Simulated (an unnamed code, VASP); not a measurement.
# Cross-check of ZrS2 between VASP and the unnamed code

One calculation is typed for both programs; each brings its own data sets. How far apart do they land? Of the first pair: The structure shown is the start of the unnamed-code relaxation below; VASP solves that cell, so the two are compared at the walk's first step.

Main program and level: unnamed code; plane waves, with VASP 6.6.1 beside it; r2SCAN with D3(BJ).

## (1) Set-up

Symmetry: P-3m1, No. 164, trigonal system. The conventional cell has a = 3.780 Å, b = 3.780 Å, c = 5.830 Å, α = 90.00°, β = 90.00°, γ = 120.00°. Nearest to S lie 3 Zr at 2.62 Å. Nearest to Zr lie 6 S at 2.62 Å. Farther neighbours and most contacts between anions are not listed.

## (2) the unnamed code: relaxation, r2SCAN with D3(BJ)

The unnamed code runs on its default PAW (the set named soft_2) files.

The two programs are compared at the cell with which this relaxation starts, whose forces are those of its first step.

Input file input.yaml:

```yaml
crystal:
  lattice:
    - [3.78, 0.0, 0.0]
    - [-1.89, 3.2735760263, 0.0]
    - [0.0, 0.0, 5.83]
  atoms:
    - { symbol: S, position: [0.3333333333, 0.6666666667, 0.0] }
    - { symbol: Zr, position: [0.0, 0.0, 0.2487135506] }
    - { symbol: S, position: [0.6666666667, 0.3333333333, 0.4974271012] }
kpoints:
  mp_grid: { grid: [8, 8, 4] }
scf:
  occupations: { method: fixed }
  max_iter: 120
hamiltonian:
  xc: r2scan
  dispersion: d3bj
output: {}
relax:
  f_tol: 0.01
  max_steps: 40
  cell: { fix: [a, b, angles] }
```

The run is started by

```sh
> dft run input.yaml --threads 4 --pin off --max-ram 10240MiB --backend cpu --events-out ev --progress --plain --runs-dir out
```

Numbers of over 12 decimals in the logs are rounded to 6 here.

The program printed:

```text
Warning: the engine holds no damping parameters fitted to this dispersion correction and functional, so the run takes those fitted to r2scan beside the three-body term, which d3bj leaves out (hamiltonian.dispersion, under Limitations)
Engine: dft, x86_64-unknown-linux-gnu
Pseudopotentials: kind: paw
Pseudopotential: S, paw, valence charge 6, recommended cutoff 500 eV (meta_gga), S.paw
Pseudopotential: Zr, paw, valence charge 12, recommended cutoff 500 eV (meta_gga), Zr.paw
Functional definition: r2SCAN
  parameter k0 = 0.174
  parameter k1 = 0.065
  parameter a1 = 4.9479
  exchange = r2scan_x(k0 = k0, k1 = k1, a1 = a1)
  correlation = r2scan_c
Crystal: 3 atoms, lattice volume = 72.141 Å³
Basis set: ecut = 500 eV, 1797 PW (Γ), exchange–correlation on 120×120×180 points (64 copies of the dense FFT grid, shifted against one another)
Bands: 16, of which v1, the nominal top of the filled ones, is band 12 counted from 1 (11 counted from 0)
Symmetry: 12 space group operations
Space group: P-3m1 (ITA 164), of the structure as read, at distance tolerance 4.2e-5 Å
k-points: 35 of 256
Non-local potential: S, projectors of the file, l = 0: 2, l = 1: 2, l = 2: 2
Non-local potential: Zr, projectors of the file, l = 0: 3, l = 1: 2, l = 2: 2, l = 3: 2
PAW form: soft (Blöchl's): semilocal exchange-correlation on the pseudo side does not see the compensation charge
PAW frozen core: S, regenerated for the run's functional (the file was generated under x = pbe(κ = 0.804, μ = 0.219515), c = pbe(β = 0.066725))
PAW frozen core: Zr, regenerated for the run's functional (the file was generated under x = pbe(κ = 0.804, μ = 0.219515), c = pbe(β = 0.066725))
PAW one-centre angular grid: S, 302 points (default); XC on 160 Gauss nodes
PAW one-centre angular grid: Zr, 590 points (default); XC on 160 Gauss nodes
Initial density: superposition of atomic densities (neutral atoms: chi_scale 0, normalization atom), corrected by the library's trained network
Initial wavefunctions: pseudopotential atomic-orbital guess
Functional: x = r2scan, c = r2scan; τ floored in thin density (d = 2e-4 eV/Å³)
SCF iter   1: F=—  HF=-6012.420436 eV  |F-HF|=—  |Δ(HF+E_count)|=         —  Δρ=7.55e-3  dr2=8.40e-2  dr2_τ=3.09e-2  ethr=1.77e-3  ⟨swp⟩=5.0  Hψ=2766  notcnv=0  defer=64
preconditioner: auto → Resta (q_TF=auto, 2.271 Å⁻¹)  ε∞=5.6  [insulator: Δε(μ)=1.293 eV  Ē_g=8.128 eV  n_scr=22 (ndim 8)  ℏωp=17.5 eV  f_vac=0.016  ε∞_Penn≈5.6]
SCF iter   2: F=—  HF=-6012.432026 eV  |F-HF|=—  |Δ(HF+E_count)|=   1.16e-2  Δρ=3.47e-3  dr2=8.34e-3  dr2_τ=1.56e-3  ethr=3.50e-4  ⟨swp⟩=3.0  Hψ=1307  notcnv=0  defer=69
SCF iter   3: F=—  HF=-6012.431962 eV  |F-HF|=—  |Δ(HF+E_count)|=   6.39e-5  Δρ=1.27e-3  dr2=9.09e-4  dr2_τ=4.67e-5  ethr=3.48e-5  ⟨swp⟩=2.3  Hψ=855  notcnv=0  defer=69
SCF iter   4: F=—  HF=-6012.432072 eV  |F-HF|=—  |Δ(HF+E_count)|=   1.11e-4  Δρ=1.63e-4  dr2=2.50e-5  dr2_τ=2.13e-6  ethr=3.79e-6  ⟨swp⟩=2.6  Hψ=929  notcnv=0  defer=70
SCF iter   5: F=—  HF=-6012.432085 eV  |F-HF|=—  |Δ(HF+E_count)|=   1.27e-5  Δρ=3.96e-5  dr2=1.41e-6  dr2_τ=7.62e-8  ethr=1.04e-7  ⟨swp⟩=2.6  Hψ=931  notcnv=0  defer=1
SCF iter   6: F=-6012.432086 eV  HF=-6012.432086 eV  |F-HF|=4.25e-8  |Δ(HF+E_count)|=   6.80e-7  Δρ=8.45e-6  dr2=9.47e-8  dr2_τ=7.44e-9  ethr=4.17e-10  ⟨swp⟩=5.0  Hψ=2207  notcnv=0
SCF 1 converged in 6 iterations: F = -6012.432086 eV  dr2 = 9.47e-8
  greatest PAW one-centre occupation: 0.988 electrons in one spin orbital (limit 2), on the Zr atom at site 1 (counted from 0), in its partial waves of l = 0
relax step   1: F+E_penalty+E_count = -6012.43208582 eV  Δ(F+E_penalty+E_count) = +0.000e0 eV  max|allowed force component| = 6.416e-1 eV/Å  Δτ_max = 0.0000 Å  P = -5.864 GPa  Ω = 72.141 Å³  fix = [a, b, alpha, beta, gamma]  reactions: a -6.815, b -6.815 GPa  (6 SCF iters, dr2 threshold 1.00e-7 eV, accepted)
[...]
relax step   2: F+E_penalty+E_count = -6012.33311982 eV  Δ(F+E_penalty+E_count) = +9.897e-2 eV  max|allowed force component| = 1.254e0 eV/Å  Δτ_max = 0.1706 Å  P = +2.676 GPa  Ω = 72.253 Å³  energy of the carried Pulay correction = -2.489e-5 eV  fix = [a, b, alpha, beta, gamma]  (7 SCF iters, dr2 threshold 3.00e-7 eV, rejected (line search))
[...]
relax step   3: F+E_penalty+E_count = -6012.47121168 eV  Δ(F+E_penalty+E_count) = -3.913e-2 eV  max|allowed force component| = 1.575e-2 eV/Å  Δτ_max = 0.0424 Å  P = -3.036 GPa  Ω = 71.258 Å³  energy of the carried Pulay correction = +1.970e-4 eV  fix = [a, b, alpha, beta, gamma]  reactions: a -4.522, b -4.522 GPa  (9 SCF iters, accepted)
[...]
relax step   4: F+E_penalty+E_count = -6012.47122887 eV  Δ(F+E_penalty+E_count) = -1.719e-5 eV  max|allowed force component| = 4.533e-5 eV/Å  Δτ_max = 0.0020 Å  P = -2.974 GPa  Ω = 71.292 Å³  energy of the carried Pulay correction = +1.896e-4 eV  fix = [a, b, alpha, beta, gamma]  reactions: a -4.463, b -4.463 GPa  (4 SCF iters, dr2 threshold 1.55e-8 eV, accepted)
[...]
relax step   5: F+E_penalty+E_count = -6012.47104465 eV  Δ(F+E_penalty+E_count) = +1.842e-4 eV  max|allowed force component| = 4.471e-5 eV/Å  Δτ_max = 0.0000 Å  P = -2.975 GPa  Ω = 71.292 Å³  fix = [a, b, alpha, beta, gamma]  reactions: a -4.464, b -4.464 GPa  stress off target by 1.86e-3 GPa on what of the cell is left free  SCF on the basis re-selected at this cell (its energy is not comparable with the rows above)  (5 SCF iters)
basis re-selected at this cell: Δ(F+E_penalty+E_count) = +1.842e-4 eV, ΔP = -0.001 GPa vs the last step (what re-selecting the basis moved, of the pressure what is left beyond the Pulay correction that the steps carried, after the strain that the cell walked since its last selection, with what the two solves' SCF thresholds leave and, on support functions, any second-order correction that the steps lacked; it is no m [...]
SCF converged after 5 iterations
Free energy (F): -6012.471045 eV
Harris-Foulkes:  -6012.471045 eV  (|F-HF|=8.19e-12)
Internal energy: -6012.471045 eV  (E = F + TS)
E sigma→0 (E₀):  -6012.471045 eV
Fermi energy:    6.504667 eV
--- Per-component energies (eV) ---
  E_band       = -195.024668
  E_kinetic    = 543.477104
  E_local      = -1308.911032  (includes V_loc(G=0)·N_el)
  E_nonlocal   = 133.368617
  E_hartree    = 452.857018
  E_xc         = -339.627606
  E_vxc        = -400.242353  (∫ρ·V_xc dr)
  E_paw        = -4188.872825  (= ΣΔE_a)
  E_vpaw       = -89.596263  (= ΣTr[D̂ρ^β])
  E_aug_tail   = 0.000011  (compensation charges beyond the density's cutoff)
  E_vtau       = 21.165241  (kinetic-family band-sum trace: ∫τ·v_τ [+ j·A + Jᵃ·Aᵃ] dr)
  E_ewald      = -1303.903257
  E_disp       = -0.474798  (pairwise vdW)
  E_core_change = -0.384275  (= ΣΔE_core)
  E_smearing   = -0.000000  (= −TS)
  E_closure    = -0.000000  (closes the sum)
  Σ components = -6012.471045   (vs F -6012.471045, Δ=0.00e0)
--- Forces (eV/Å), atoms counted from 1 ---
  atom   1  S      0.00000000    -0.00000000     0.00004471
  atom   2  Zr    -0.00000000     0.00000000     0.00000000
  atom   3  S     -0.00000000     0.00000000    -0.00004471
  max |Σ_I F_I| component: 1.38e-30 eV/Å
--- Stress (GPa, compression-positive) ---
       -4.463817       0.000000       0.000000
        0.000000      -4.463817      -0.000000
        0.000000      -0.000000       0.001862
  P = ⅓ Tr σ = -2.9753 GPa (-29.753 kbar)
--- Relaxed structure (4 steps of the walk, 3 accepted, 1 SCFs on fresh bases) ---
  F+E_penalty+E_count = -6012.47104465 eV   max|allowed force component| = 4.471e-5 eV/Å   (the final SCF, on the basis selected at the relaxed cell)
  cell:  # Å, volume = 71.2917 Å³
    - [3.780000, 0, 0]
    - [-1.890000, 3.273576, 0]
    - [0, 0, 5.761353]
  atoms:
    - { symbol: S, position: [0.333333, 0.666667, 0.00760961] }
    - { symbol: Zr, position: [0, 0, 0.2487135506] }
    - { symbol: S, position: [0.666667, 0.333333, 0.489817] }
```

The job ended after 4.2 s (4 threads of Intel Xeon Platinum 8488C (Sapphire Rapids), shared host; peak memory 0.65 GiB).

## (3) VASP: single point, r2SCAN with D3(BJ), start cell, pair 1

The same cell, functional and mesh now go to VASP, with its own data sets.

Lines of VASP's logs that name or quote its potential files are left out.

Input file INCAR:

```
SYSTEM = ZrS2
PREC = Accurate
ENCUT = 440
EDIFF = 1E-06
NELM = 120
ISMEAR = 0
SIGMA = 0.01
LREAL = .FALSE.
ALGO = Normal
METAGGA = R2SCAN
IVDW = 12
VDW_S6 = 1
VDW_S8 = 0.78981345
VDW_A1 = 0.49484001
VDW_A2 = 5.73083694
LASPH = .TRUE.
NBANDS = 18
LORBIT = 11
LWAVE = .FALSE.
LCHARG = .FALSE.
ISIF = 2
GGA_COMPAT = .FALSE.
EFERMI = MIDGAP
LMIXTAU = .TRUE.
```

Input file POSCAR:

```
ZrS2
1.0
    3.7800000000      0.0000000000      0.0000000000
   -1.8900000000      3.2735760000      0.0000000000
    0.0000000000      0.0000000000      5.8300000000
S Zr
2 1
Direct
    0.3333333333      0.6666666667      0.0000000000
    0.6666666667      0.3333333333      0.4974271012
    0.0000000000      0.0000000000      0.2487135506
```

Input file KPOINTS:

```
Automatic mesh
0
Gamma
8 8 4
0 0 0
```

PAW data sets: S and Zr_sv (PBE family, release 64).

The run is started by

```sh
> mpirun -np 1 vasp_std
```

The program printed:

```text
[banner, memory and clock lines left out]
running    1 mpi-ranks, on    1 nodes
 distrk:  each k-point on    1 cores,    1 groups
 distr:  one band on    1 cores,    1 groups

 POSCAR found type information on POSCAR S Zr
 POSCAR found :  2 types and       3 ions
|                                                                             |
|               ----> ADVICE to this user running VASP <----                  |
|                                                                             |
|     You enforced a specific xc type in the INCAR file but a different       |
|     [... a line on the potential file left out ...]
|     I HOPE YOU KNOW WHAT YOU ARE DOING!                                     |
|                                                                             |

 LDA part: xc-table for (None), standard interpolation
 POSCAR, INCAR and KPOINTS ok, starting setup
 FFT: planning ... GRIDC
 FFT: planning ... GRID_SOFT
 FFT: planning ... GRID
 WAVECAR not read
 entering main loop
       N       E                     dE             d eps       ncg     rms          rms(c)
DAV:   1     0.123231737774E+03    0.12323E+03   -0.11243E+04  1260   0.109E+03
DAV:   2    -0.422010491405E+02   -0.16543E+03   -0.16221E+03  1628   0.284E+02
DAV:   3    -0.540795449967E+02   -0.11878E+02   -0.11821E+02  2152   0.620E+01
DAV:   4    -0.544474808238E+02   -0.36794E+00   -0.36684E+00  1790   0.106E+01
DAV:   5    -0.544648216205E+02   -0.17341E-01   -0.17331E-01  1996   0.172E+00    0.153E+01
DAV:   6    -0.463926348260E+02    0.80722E+01   -0.87096E+00  1706   0.204E+01    0.776E+00
DAV:   7    -0.432570286083E+02    0.31356E+01   -0.17296E+00  1538   0.905E+00    0.315E+00
DAV:   8    -0.435542514634E+02   -0.29722E+00   -0.18392E+00  1496   0.887E+00    0.276E+00
DAV:   9    -0.443674336740E+02   -0.81318E+00   -0.22020E-01  1376   0.390E+00    0.144E+00
DAV:  10    -0.440638016783E+02    0.30363E+00   -0.47682E-01  1322   0.542E+00    0.426E-01
DAV:  11    -0.440738226589E+02   -0.10021E-01   -0.15301E-02  1592   0.104E+00    0.321E-01
DAV:  12    -0.440655460545E+02    0.82766E-02   -0.51891E-03  1568   0.545E-01    0.256E-01
DAV:  13    -0.440774372325E+02   -0.11891E-01   -0.92254E-03  1324   0.830E-01    0.909E-02
DAV:  14    -0.440783909777E+02   -0.95375E-03   -0.14926E-03  1320   0.378E-01    0.729E-02
[...]
DAV:  18    -0.440787880149E+02    0.55276E-04   -0.13548E-05  1514   0.252E-02    0.583E-03
DAV:  19    -0.440787842912E+02    0.37236E-05   -0.15031E-06  1068   0.129E-02    0.306E-03
DAV:  20    -0.440787607614E+02    0.23530E-04   -0.74084E-07   766   0.907E-03    0.188E-03
DAV:  21    -0.440787570383E+02    0.37231E-05   -0.22982E-07   704   0.470E-03    0.106E-03
DAV:  22    -0.440787583471E+02   -0.13088E-05   -0.42995E-08   692   0.159E-03    0.794E-04
DAV:  23    -0.440787557455E+02    0.26016E-05   -0.32771E-08   690   0.148E-03    0.316E-04
DAV:  24    -0.440787591555E+02   -0.34100E-05   -0.15398E-08   684   0.115E-03    0.266E-04
DAV:  25    -0.440787589432E+02    0.21221E-06   -0.23838E-09   682   0.392E-04
   1 F= -.44547937E+02 E0= -.44547937E+02  d E =0.000000E+00
```

(Continued in part 2 of 2.)

[Lines on the potential files, build, host, timing and source positions are cut from VASP's logs without a mark.]

[Logs are printed without paths, hosts, clocks, repeated set-up lines and the standing remarks that a program may print on its own settings, such as how far it seeks lower states.]

[Hosts, paths, dates, database ids (printed as entryN), source tags and the programs' standing remarks are cut or masked in the printed files.]

[VASP runs that did not converge can be left out without a line of their own.]
